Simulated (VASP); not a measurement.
VASP runs on PbO (litharge) share one base input (PBE GGA, plane waves, VASP's PBE PAW potentials (set 64)) and change the settings named in each case.

File KPOINTS:
```
Regular mesh
0
gamma
  5 5 4
0 0 0
```

**POSCAR**
```
PbO
10.0844780
  0.3935485803   0.0000000000   0.0000000000
  0.0000000000   0.3953942881   0.0000000000
  0.0000000000   0.0000000000   0.5000000000
Pb O
2 2
Cartesian
  0.1967742902   0.0000000000   0.3825000000
  0.0000000000   0.1976971441   0.1175000000
  0.1967742902   0.1976971441   0.0000000000
  0.0040134084   0.0000000000   0.0000000000
```

### INCAR
```
ALGO  =  Normal
EDIFF  =  1E-6
ENCUT  =  520
GGA  =  PE
ISIF  =  2
ISMEAR  =  0
LASPH  =  T
LCHARG  =  F
LMAXMIX  =  4
LREAL  =  F
LWAVE  =  F
NELM  =  100
PREC  =  Accurate
SIGMA  =  0.05
SYSTEM  =  PbO
```

POTCAR, in this order: Pb_d O (PBE.64 set). Program: vasp_std.

```tsv
change	E(σ→0) (eV/atom)	largest force (eV/Å)	−TS (eV)
base run	-5.3543	0.451	0.0000
SIGMA = 0.01	-5.3543	0.451	0.0000
SIGMA = 0.5	-5.3542	0.452	-0.0016
SIGMA = 0.1	-5.3543	0.451	0.0000
ISMEAR = -1, SIGMA = 0.3	___	___	___
ISMEAR = -1, SIGMA = 0.02	-5.3543	0.451	0.0000
ISMEAR = -1	-5.3543	0.451	0.0000
ISMEAR = -5, SIGMA removed	-5.3543	0.451	0.0000
ISMEAR = -4, SIGMA removed	-5.3543	0.451	0.0000
```

What belongs in the gaps?

- ISMEAR = -1, SIGMA = 0.3, E(σ→0) (eV/atom): -5.3507
- ISMEAR = -1, SIGMA = 0.3, largest force (eV/Å): 0.466
- ISMEAR = -1, SIGMA = 0.3, −TS (eV): -0.0463

Unless said otherwise, spin-orbit coupling is left out, though it shifts the bands of the heavy elements here.

Left out are runs that ran out of time, are held back, or changed the cell or the kind of run, fixed moments of cells without a moment, rows past the twelfth, gaps on odd meshes, pressures of charged cells and columns that move by less than the noise.

The compound is PbO in a slightly distorted litharge structure: a and b differ, though they are equal in tetragonal litharge, and one O atom is moved off its site. The cell was not relaxed at this level, forces remain on its atoms.
